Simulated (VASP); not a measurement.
All values below come from PBE GGA, VASP's PBE PAW potentials (set 64) (plane waves; VASP 6.6.1).

A VASP calculation is set up with these files.

### INCAR
```
! general
SYSTEM  = EuN
PREC    = Accurate
ENCUT   = 520
LREAL   = F
LASPH   = T   ! aspherical one-centre terms

! electronic loop
EDIFF   = 1E-6   ! SCF stop (eV)
NELM    = 100
ALGO    = Normal
LMAXMIX = 6   ! l cut-off of mixed one-centre charges

! smearing
ISMEAR  = 0   ! Gaussian
SIGMA   = 0.05   ! width (eV)

! functional
GGA     = PE   ! PBE

! ions
ISIF    = 2

! output
LWAVE   = F
LCHARG  = F
```

File KPOINTS:
```
Automatic mesh
0
Gamma
5 5 3
0 0 0
```

File POSCAR:
```
EuN
1
    3.4943680000     0.0000000000     0.0000000000
    0.0000000000     3.4943680000     0.0000000000
    0.0000000000     0.0000000000     6.1529070000
Eu N
2 2
Direct
  0.0000000000   0.5000000000   0.0000000000
  0.5000000000   0.0000000000   0.5000000000
  0.0000000000   0.0000000000   0.2500000000
  0.0000000000   0.0000000000   0.7500000000
```

POTCAR, in this order: Eu_2 N (PBE.64 set). Program: vasp_std.

Output of the run:

File OSZICAR:
```
       N       E                     dE             d eps       ncg     rms          rms(c)
DAV:   1     0.241239378351E+03    0.24124E+03   -0.10805E+04   416   0.143E+03
DAV:   2     0.100623106886E+02   -0.23118E+03   -0.22905E+03   649   0.525E+02
DAV:   3    -0.228852318138E+02   -0.32948E+02   -0.32583E+02   701   0.129E+02
DAV:   4    -0.242482939798E+02   -0.13631E+01   -0.13083E+01   616   0.284E+01
DAV:   5    -0.242770907562E+02   -0.28797E-01   -0.28057E-01   688   0.457E+00    0.295E+01
DAV:   6    -0.204620549949E+02    0.38150E+01   -0.22747E+01   704   0.305E+01    0.240E+01
DAV:   7    -0.203526124502E+02    0.10944E+00   -0.78242E-01   583   0.689E+00    0.121E+01
DAV:   8    -0.203146374788E+02    0.37975E-01   -0.17270E-01   583   0.372E+00    0.530E-01
DAV:   9    -0.203166498793E+02   -0.20124E-02   -0.14996E-02   608   0.978E-01    0.267E-01
DAV:  10    -0.203181215171E+02   -0.14716E-02   -0.13725E-03   528   0.316E-01    0.698E-02
DAV:  11    -0.203184024215E+02   -0.28090E-03   -0.25205E-04   536   0.128E-01    0.353E-02
DAV:  12    -0.203184262422E+02   -0.23821E-04   -0.80375E-05   600   0.567E-02    0.192E-02
DAV:  13    -0.203184254560E+02    0.78617E-06   -0.37554E-05   656   0.369E-02    0.821E-03
DAV:  14    -0.203184247611E+02    0.69496E-06   -0.76285E-06   512   0.165E-02
   1 F= -.20318425E+02 E0= -.20314064E+02  d E =-.872142E-02
```

File OUTCAR:
```
------------------------ aborting loop because EDIFF is reached ----------------------------------------
  FORCE on cell =-STRESS in cart. coord.  units (eV):
  Direction    XX          YY          ZZ          XY          YZ          ZX
  --------------------------------------------------------------------------------------
  Total        2.9529239      2.9529239      5.3140435      0.0000000      0.0000000      0.0000000
  in kB       62.9716691     62.9716691    113.3229975      0.0000000      0.0000000      0.0000000
  external PRESSURE =      79.7554452 kB  Pullay stress =       0.0000000 kB
  volume of cell :       75.13
      direct lattice vectors                 reciprocal lattice vectors
     3.494368000  0.000000000  0.000000000     0.286174782  0.000000000  0.000000000
     0.000000000  3.494368000  0.000000000     0.000000000  0.286174782  0.000000000
     0.000000000  0.000000000  6.152907000     0.000000000  0.000000000  0.162524803
 POSITION                                       TOTAL-FORCE (eV/Angst)
 -----------------------------------------------------------------------------------
      0.00000      1.74718      0.00000         0.000000      0.000000      0.000000
      1.74718      0.00000      3.07645         0.000000      0.000000      0.000000
      0.00000      0.00000      1.53823        -0.000000     -0.000000      0.000000
      0.00000      0.00000      4.61468         0.000000      0.000000     -0.000000
 -----------------------------------------------------------------------------------
    total drift:                                0.000000      0.000000      0.000000
  FREE ENERGIE OF THE ION-ELECTRON SYSTEM (eV)
  ---------------------------------------------------
  free  energy   TOTEN  =       -20.3184247611 eV

  energy  without entropy=      -20.3097033451  energy(sigma->0) =      -20.31406405
```
(Selected blocks of OUTCAR.)

OUTCAR:
```
 val. band max:        1.9321437040   @ k =   0.4000   0.4000   0.0000

 cond. band min:       1.9629416631   @ k =   0.0000   0.0000   0.3333


 Fermi energy:         1.9389194846

 k-point     1 :       0.0000    0.0000    0.0000
  band No.  band energies     occupation
      1     -15.5656      2.00000
      2     -14.2537      2.00000
      3     -14.2537      2.00000
      4     -13.9386      2.00000
      5     -13.7746      2.00000
      6     -13.7746      2.00000
      7     -10.7277      2.00000
      8      -7.9212      2.00000
      9      -1.4460      2.00000
     10       0.2351      2.00000
     11       0.2351      2.00000
     12       2.0703      0.00020
     13       2.1700      0.00000
     14       2.1700      0.00000
     15       2.3852      0.00000
     16       3.6006      0.00000
     17       6.5095      0.00000

 k-point     2 :       0.2000    0.0000    0.0000
  band No.  band energies     occupation
      1     -15.3651      2.00000
      2     -14.5701      2.00000
      3     -14.4429      2.00000
      4     -14.2163      2.00000
      5     -13.9800      2.00000
      6     -13.7568      2.00000
      7     -10.0359      2.00000
      8      -8.3541      2.00000
      9      -0.8520      2.00000
     10       0.3116      2.00000
     11       0.3540      2.00000
     12       0.9542      2.00000
     13       2.0092      0.04679
     14       2.3971      0.00000
     15       2.9915      0.00000
     16       4.8641      0.00000
     17       7.1455      0.00000

 k-point     3 :       0.4000    0.0000    0.0000
  band No.  band energies     occupation
      1     -15.2944      2.00000
      2     -14.9453      2.00000
      3     -14.9182      2.00000
      4     -14.1539      2.00000
      5     -14.1538      2.00000
      6     -13.7288      2.00000
      7      -9.2236      2.00000
      8      -9.0216      2.00000
      9      -0.2611      2.00000
     10       0.3106      2.00000
     11       0.5616      2.00000
...
```

The potential Eu_2 freezes the 4f electrons in the core and holds europium divalent, whereas Eu in EuN is trivalent. Each nitrogen is thus one electron short of N³⁻, and the N 2p bands are left partly empty. The run therefore gives a metal, which says nothing about the real compound's gap; the printed band edges are only the levels next to the Fermi energy. The 4f levels and their magnetism are missing, and the run was not spin-polarised.

The structure was generated: EuN was put into the PtS type (P4_2/mmc), which need not be its known phase. The cell was not relaxed at this level. The k-mesh is coarse (spacing up to 0.36 per Å, 2π included), so the numbers may not be converged in it.
